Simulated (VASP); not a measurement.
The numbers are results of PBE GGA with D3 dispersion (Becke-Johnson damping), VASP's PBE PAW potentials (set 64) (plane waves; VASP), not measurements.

VASP ran on this input.

### INCAR
```
# general
SYSTEM  = MoTe2 slab of MoTe2/Pt
PREC    = Normal
ENCUT   = 350
LREAL   = Auto
LASPH   = .True.
SYMPREC = 1E-4

# electronic loop
EDIFF   = 1E-5   # SCF stop (eV)
NELM    = 100   # most electronic steps
NELMIN  = 4
ALGO    = Normal   # blocked Davidson
LMAXMIX = 4   # l cut-off of mixed one-centre charges

# smearing
ISMEAR  = 0   # Gaussian
SIGMA   = 0.05

# functional
GGA     = PE   # PBE
IVDW    = 12   # D3, Becke-Johnson

# ions
IBRION  = 2   # conjugate gradients
NSW     = 70   # most ionic steps
ISIF    = 2   # forces and stress, cell fixed
EDIFFG  = -0.03

# output
LWAVE   = .True.
LCHARG  = .False.

# other
LDIPOL  = .True.
IDIPOL  = 3
DIPOL   = 0.5 0.5 0.5
```

### KPOINTS
```
K-points
0
Gamma
  4 4 1
```

**POSCAR**
```
MoTe2 slab of MoTe2/Pt
1.0
  7.0400000000   0.0000000000   0.0000000000
 -3.5200000000   6.0968190000   0.0000000000
  0.0000000000   0.0000000000  18.6016800000
Te Mo
8 4
Cart
  0.0000035200   2.0322709677  11.1016872425
  0.0000035200   2.0322709677   7.4999927575
 -1.7599964800   5.0806804677  11.1016872425
 -1.7599964800   5.0806804677   7.4999927575
  3.5200035200   2.0322709677  11.1016872425
  3.5200035200   2.0322709677   7.4999927575
  1.7600035200   5.0806804677  11.1016872425
  1.7600035200   5.0806804677   7.4999927575
  1.7599964800   1.0161385323   9.3008400000
 -0.0000035200   4.0645480323   9.3008400000
  5.2799964800   1.0161385323   9.3008400000
  3.5199964800   4.0645480323   9.3008400000
```

POTCAR, in this order: Te Mo (PBE.64 set). Program: vasp_std.

Output of the run:

### OSZICAR
```
       N       E                     dE             d eps       ncg     rms          rms(c)
DAV:   1     0.425802156991E+03    0.42580E+03   -0.19552E+04   344   0.917E+02
DAV:   2    -0.192799313319E+02   -0.44508E+03   -0.43694E+03   520   0.190E+02
DAV:   3    -0.720358754766E+02   -0.52756E+02   -0.52333E+02   408   0.734E+01
DAV:   4    -0.748187967471E+02   -0.27829E+01   -0.27718E+01   533   0.181E+01
DAV:   5    -0.748941160406E+02   -0.75319E-01   -0.75190E-01   544   0.348E+00    0.318E+01
DAV:   6    -0.732015254093E+02    0.16926E+01   -0.16939E+01   504   0.124E+01    0.137E+01
DAV:   7    -0.731813466323E+02    0.20179E-01   -0.21801E+01   458   0.142E+01    0.105E+01
DAV:   8    -0.721731648738E+02    0.10082E+01   -0.41474E+00   512   0.637E+00    0.413E+00
DAV:   9    -0.721193106567E+02    0.53854E-01   -0.99142E-01   525   0.317E+00    0.118E+00
DAV:  10    -0.721082361810E+02    0.11074E-01   -0.71830E-02   496   0.942E-01    0.422E-01
DAV:  11    -0.721056664227E+02    0.25698E-02   -0.14275E-02   509   0.409E-01    0.346E-01
DAV:  12    -0.721047481077E+02    0.91832E-03   -0.53968E-03   472   0.240E-01    0.173E-01
DAV:  13    -0.721044818659E+02    0.26624E-03   -0.99731E-04   424   0.927E-02    0.716E-02
DAV:  14    -0.721046128346E+02   -0.13097E-03   -0.79140E-04   368   0.794E-02    0.344E-02
DAV:  15    -0.721048670965E+02   -0.25426E-03   -0.31030E-04   512   0.513E-02    0.669E-02
DAV:  16    -0.721049421475E+02   -0.75051E-04   -0.40256E-05   336   0.201E-02    0.469E-02
DAV:  17    -0.721050259468E+02   -0.83799E-04   -0.58577E-05   368   0.201E-02    0.977E-03
DAV:  18    -0.721051090544E+02   -0.83108E-04   -0.45888E-06   248   0.827E-03    0.932E-03
DAV:  19    -0.721051964248E+02   -0.87370E-04   -0.85079E-06   288   0.718E-03    0.107E-02
DAV:  20    -0.721052409124E+02   -0.44488E-04   -0.27143E-06   240   0.439E-03    0.431E-03
DAV:  21    -0.721052603615E+02   -0.19449E-04   -0.18191E-06   232   0.302E-03    0.224E-03
DAV:  22    -0.721052640990E+02   -0.37376E-05   -0.57902E-07   208   0.194E-03
   1 F= -.76897985E+02 E0= -.76897985E+02  d E =-.768980E+02
       N       E                     dE             d eps       ncg     rms          rms(c)
DAV:   1    -0.721094881918E+02   -0.42278E-02   -0.29742E-02   367   0.591E-01    0.156E-01
DAV:   2    -0.721095906252E+02   -0.10243E-03   -0.16020E-03   400   0.140E-01    0.801E-02
DAV:   3    -0.721095853404E+02    0.52848E-05   -0.52144E-05   346   0.287E-02    0.550E-02
DAV:   4    -0.721095774418E+02    0.78987E-05   -0.22595E-05   272   0.164E-02
   2 F= -.76899335E+02 E0= -.76899335E+02  d E =-.135031E-02
       N       E                     dE             d eps       ncg     rms          rms(c)
DAV:   1    -0.721162554086E+02   -0.66701E-02   -0.26590E-01   355   0.177E+00    0.459E-01
DAV:   2    -0.721172259602E+02   -0.97055E-03   -0.14364E-02   408   0.418E-01    0.237E-01
DAV:   3    -0.721172149456E+02    0.11015E-04   -0.50616E-04   477   0.857E-02    0.165E-01
DAV:   4    -0.721172244822E+02   -0.95366E-05   -0.47115E-04   469   0.611E-02    0.553E-02
DAV:   5    -0.721171800371E+02    0.44445E-04   -0.46493E-04   458   0.640E-02    0.251E-02
DAV:   6    -0.721171768655E+02    0.31716E-05   -0.22352E-05   261   0.179E-02
   3 F= -.76898045E+02 E0= -.76898045E+02  d E =-.605970E-04
       N       E                     dE             d eps       ncg     rms          rms(c)
DAV:   1    -0.721130216620E+02    0.41584E-02   -0.10610E-01   355   0.112E+00    0.291E-01
DAV:   2    -0.721134272908E+02   -0.40563E-03   -0.56610E-03   397   0.263E-01    0.152E-01
DAV:   3    -0.721134390843E+02   -0.11794E-04   -0.18944E-04   450   0.527E-02    0.107E-01
DAV:   4    -0.721134696853E+02   -0.30601E-04   -0.16256E-04   456   0.361E-02    0.311E-02
DAV:   5    -0.721134561514E+02    0.13534E-04   -0.16259E-04   416   0.383E-02    0.163E-02
DAV:   6    -0.721134557709E+02    0.38052E-06   -0.76134E-06   199   0.119E-02
   4 F= -.76899936E+02 E0= -.76899936E+02  d E =-.195145E-02
```

OUTCAR:
```
------------------------ aborting loop because EDIFF is reached ----------------------------------------
 Edisp (eV)   -4.78648
  FORCE on cell =-STRESS in cart. coord.  units (eV):
  Direction    XX          YY          ZZ          XY          YZ          ZX
  --------------------------------------------------------------------------------------
  Total      -2.09003    -2.09003    -0.32138     0.00000     0.00000     0.00000
  in kB      -4.19406    -4.19406    -0.64492     0.00000     0.00000     0.00000
  external pressure =       -3.01 kB  Pullay stress =        0.00 kB
  volume of cell :      798.41
      direct lattice vectors                 reciprocal lattice vectors
     7.040000000  0.000000000  0.000000000     0.142045455  0.082009979  0.000000000
    -3.520000000  6.096819000  0.000000000     0.000000000  0.164019959  0.000000000
     0.000000000  0.000000000 18.601680000     0.000000000  0.000000000  0.053758585
 POSITION                                       TOTAL-FORCE (eV/Angst)
 -----------------------------------------------------------------------------------
      0.00000      2.03227     11.10735         0.000000      0.000000      0.000585
      0.00000      2.03227      7.49433        -0.000000      0.000000     -0.000585
     -1.76000      5.08068     11.10735        -0.000000     -0.000000      0.000585
     -1.76000      5.08068      7.49433         0.000000      0.000000     -0.000585
      3.52000      2.03227     11.10735         0.000000     -0.000000      0.000585
      3.52000      2.03227      7.49433         0.000000     -0.000000     -0.000585
      1.76000      5.08068     11.10735         0.000000     -0.000000      0.000585
      1.76000      5.08068      7.49433         0.000000     -0.000000     -0.000585
      1.76000      1.01614      9.30084        -0.000000     -0.000000     -0.000000
     -0.00000      4.06455      9.30084        -0.000000     -0.000000      0.000000
      5.28000      1.01614      9.30084        -0.000000      0.000000     -0.000000
      3.52000      4.06455      9.30084        -0.000000     -0.000000      0.000000
 -----------------------------------------------------------------------------------
    total drift:                               -0.007537      0.004350     -0.000000
  FREE ENERGIE OF THE ION-ELECTRON SYSTEM (eV)
  ---------------------------------------------------
  free  energy   TOTEN  =       -76.8999360550 eV

  energy  without entropy=      -76.8999360550  energy(sigma->0) =      -76.89993606

 reached required accuracy - stopping structural energy minimisation
```
(Selected blocks of OUTCAR.)

### CONTCAR
```
MoTe2 slab of MoTe2/Pt
   1.00000000000000
     7.0400000000000000    0.0000000000000000    0.0000000000000000
    -3.5200000000000000    6.0968190000000000    0.0000000000000000
     0.0000000000000000    0.0000000000000000   18.6016800000000018
  Te              Mo
     8     4
Direct
     0.1666669999999968    0.3333330000000032    0.5971152205759507
     0.1666669999999968    0.3333330000000032    0.4028847794240493
     0.1666669999999968    0.8333330000000032    0.5971152205759507
     0.1666669999999968    0.8333330000000032    0.4028847794240493
     0.6666669999999968    0.3333330000000032    0.5971152205759507
     0.6666669999999968    0.3333330000000032    0.4028847794240493
     0.6666669999999968    0.8333330000000032    0.5971152205759507
     0.6666669999999968    0.8333330000000032    0.4028847794240493
     0.3333330000000032    0.1666669999999968    0.5000000000000000
     0.3333330000000032    0.6666669999999968    0.5000000000000000
     0.8333330000000032    0.1666669999999968    0.5000000000000000
     0.8333330000000032    0.6666669999999968    0.5000000000000000
```

The cell is a thin slab with vacuum, built from MoTe2 (2H layered).
